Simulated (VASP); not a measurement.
OSZICAR of a VASP run on KCl (rock salt):

File OSZICAR:
```
       N       E                     dE             d eps       ncg     rms          rms(c)
DAV:   1     0.110380934435E+03    0.11038E+03   -0.76598E+03   696   0.122E+03
DAV:   2    -0.646730623496E+00   -0.11103E+03   -0.10203E+03   912   0.293E+02
DAV:   3    -0.596195422186E+01   -0.53152E+01   -0.52853E+01   904   0.595E+01
DAV:   4    -0.612021402892E+01   -0.15826E+00   -0.15805E+00  1140   0.999E+00
DAV:   5    -0.612210288915E+01   -0.18889E-02   -0.18887E-02   916   0.101E+00    0.757E+00
DAV:   6    -0.586492479338E+01    0.25718E+00   -0.48652E-01   812   0.481E+00    0.569E+00
DAV:   7    -0.585344996770E+01    0.11475E-01   -0.17868E-01   916   0.292E+00    0.260E+00
DAV:   8    -0.586028555792E+01   -0.68356E-02   -0.23585E-02   896   0.151E+00    0.346E-01
DAV:   9    -0.586032062200E+01   -0.35064E-04   -0.63647E-04   924   0.231E-01    0.133E-01
DAV:  10    -0.586072338384E+01   -0.40276E-03   -0.66687E-04   820   0.212E-01    0.678E-02
DAV:  11    -0.586071897990E+01    0.44039E-05   -0.40281E-05   888   0.633E-02    0.140E-02
DAV:  12    -0.586072058994E+01   -0.16100E-05   -0.78541E-06   872   0.272E-02    0.897E-03
DAV:  13    -0.586072084829E+01   -0.25834E-06   -0.12880E-06   680   0.121E-02
   1 F= 0.20512301E+01 E0= 0.20512301E+01  d E =0.205123E+01
       N       E                     dE             d eps       ncg     rms          rms(c)
DAV:   1    -0.782560238314E+01   -0.19649E+01   -0.87803E+01   860   0.103E+02    0.173E+01
DAV:   2    -0.502723798290E+01    0.27984E+01   -0.54897E+00   768   0.258E+01    0.510E+00
DAV:   3    -0.434996278618E+01    0.67728E+00   -0.23531E+00  1160   0.140E+01    0.310E+00
DAV:   4    -0.436931297075E+01   -0.19350E-01   -0.79918E-02  1112   0.180E+00    0.200E+00
DAV:   5    -0.438874942610E+01   -0.19436E-01   -0.35228E-02  1120   0.697E-01    0.265E-01
DAV:   6    -0.438992297040E+01   -0.11735E-02   -0.15207E-03  1044   0.314E-01    0.951E-02
DAV:   7    -0.439007064999E+01   -0.14768E-03   -0.23358E-04  1148   0.119E-01    0.158E-02
DAV:   8    -0.439007083546E+01   -0.18548E-06   -0.51752E-06   852   0.294E-02
   2 F= 0.21235410E+01 E0= 0.21235410E+01  d E =0.723109E-01
       N       E                     dE             d eps       ncg     rms          rms(c)
DAV:   1    -0.626833636625E+01   -0.18783E+01   -0.24780E+01   804   0.548E+01    0.681E+00
DAV:   2    -0.555138745803E+01    0.71695E+00   -0.20742E+00  1020   0.139E+01    0.392E+00
DAV:   3    -0.532300000544E+01    0.22839E+00   -0.55805E-01  1260   0.678E+00    0.322E+00
DAV:   4    -0.532476172092E+01   -0.17617E-02   -0.25557E-02  1264   0.106E+00    0.154E+00
DAV:   5    -0.532718016780E+01   -0.24184E-02   -0.28436E-02  1144   0.105E+00    0.232E-01
DAV:   6    -0.532706306884E+01    0.11710E-03   -0.41720E-04   820   0.196E-01    0.120E-01
DAV:   7    -0.532704273656E+01    0.20332E-04   -0.18150E-04  1156   0.113E-01    0.175E-02
DAV:   8    -0.532704139114E+01    0.13454E-05   -0.72433E-06   832   0.353E-02    0.208E-02
DAV:   9    -0.532704118810E+01    0.20304E-06   -0.28572E-07   584   0.534E-03
   3 F= 0.19346977E+01 E0= 0.19346977E+01  d E =-.116532E+00
       N       E                     dE             d eps       ncg     rms          rms(c)
DAV:   1    -0.531473832646E+01    0.12303E-01   -0.67723E-03   824   0.899E-01    0.106E-01
DAV:   2    -0.531453136045E+01    0.20697E-03   -0.51780E-04   844   0.232E-01    0.515E-02
DAV:   3    -0.531447239511E+01    0.58965E-04   -0.19699E-04  1220   0.131E-01    0.387E-02
DAV:   4    -0.531447693568E+01   -0.45406E-05   -0.43089E-06   968   0.178E-02    0.183E-02
DAV:   5    -0.531448048279E+01   -0.35471E-05   -0.60608E-06  1088   0.128E-02    0.270E-03
DAV:   6    -0.531448052092E+01   -0.38132E-07   -0.91094E-08   408   0.357E-03
   4 F= 0.19346314E+01 E0= 0.19346314E+01  d E =-.116599E+00
```

Question: Which electronic solver shows in the log?

Answer: It is blocked Davidson (ALGO = Normal, or the opening steps of other solvers). The INCAR had ALGO = Normal.

Question: Can the final energy be trusted as converged?

Answer: The calculation finished and met its thresholds. It stopped with EDIFF = 1E-6, NELM = 100, NSW = 40 and EDIFFG = -0.02 after 4 ionic steps (PBE GGA, plane waves, VASP's PBE PAW potentials (set 64)). Energy and stress use the plane-wave basis of the starting cell.

The compound is KCl in the rock salt structure. This run relaxes it under an external pressure of 30 GPa, where rock salt is a hypothetical phase: real KCl changes to the CsCl structure at a much lower pressure. Symmetry was kept, so distortions that lower it aren't found.
